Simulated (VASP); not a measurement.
OSZICAR of a VASP run on V2O3 (space group R-3c):

**OSZICAR**
```
       N       E                     dE             d eps       ncg     rms          rms(c)
DAV:   1     0.118052629752E+04    0.11805E+04   -0.44497E+04  7536   0.148E+03
DAV:   2     0.300892526487E+02   -0.11504E+04   -0.10965E+04  7688   0.515E+02
DAV:   3    -0.919263321114E+02   -0.12202E+03   -0.12034E+03  8200   0.168E+02
DAV:   4    -0.953135720731E+02   -0.33872E+01   -0.32060E+01  9056   0.266E+01
DAV:   5    -0.953693787136E+02   -0.55807E-01   -0.55428E-01  8464   0.350E+00    0.545E+01
DAV:   6    -0.778063983226E+02    0.17563E+02   -0.15571E+02  8752   0.702E+01    0.223E+01
DAV:   7    -0.780677861965E+02   -0.26139E+00   -0.19360E+01  8976   0.287E+01    0.183E+01
DAV:   8    -0.786703000324E+02   -0.60251E+00   -0.17313E+00  8712   0.786E+00    0.799E+00
DAV:   9    -0.789195400668E+02   -0.24924E+00   -0.70943E-01  8424   0.511E+00    0.235E+00
DAV:  10    -0.789821286025E+02   -0.62589E-01   -0.93595E-02  8424   0.223E+00    0.126E+00
DAV:  11    -0.790104537281E+02   -0.28325E-01   -0.16756E-02  8176   0.747E-01    0.534E-01
DAV:  12    -0.790195629224E+02   -0.91092E-02   -0.99554E-03  8808   0.518E-01    0.273E-01
DAV:  13    -0.790203495002E+02   -0.78658E-03   -0.10679E-03  8016   0.211E-01    0.874E-02
DAV:  14    -0.790203946963E+02   -0.45196E-04   -0.76608E-05  8696   0.504E-02    0.434E-02
DAV:  15    -0.790204040050E+02   -0.93087E-05   -0.20852E-05  8184   0.230E-02    0.192E-02
DAV:  16    -0.790204108839E+02   -0.68789E-05   -0.51213E-06  7184   0.169E-02    0.962E-03
DAV:  17    -0.790204117479E+02   -0.86395E-06   -0.15071E-06  5312   0.817E-03
   1 F= -.79020412E+02 E0= -.79015519E+02  d E =-.978581E-02  mag=     8.0000
```

Problem. Which electronic solver shows in the log?

Solution. It is blocked Davidson (ALGO = Normal, or the opening steps of other solvers). The INCAR had ALGO = Normal.

Problem. How was spin treated?

Solution. Collinear spin (ISPIN = 2): the summary line carries one mag value, 8.00 μB in the cell.

Problem. Can the final energy be trusted as converged?

Solution. Self-consistency was reached. It stopped with EDIFF = 1E-6, NELM = 100 (PBE GGA + U (Dudarev), plane waves, VASP's PBE PAW potentials (set 64)).  The moments were started parallel, and other spin orders were not tried in this run.

The structure was generated: V2O3 was put into an ordered model structure, which need not be its known phase. The cell was not relaxed at this level. A gapless solution with U can be a metastable orbital state.
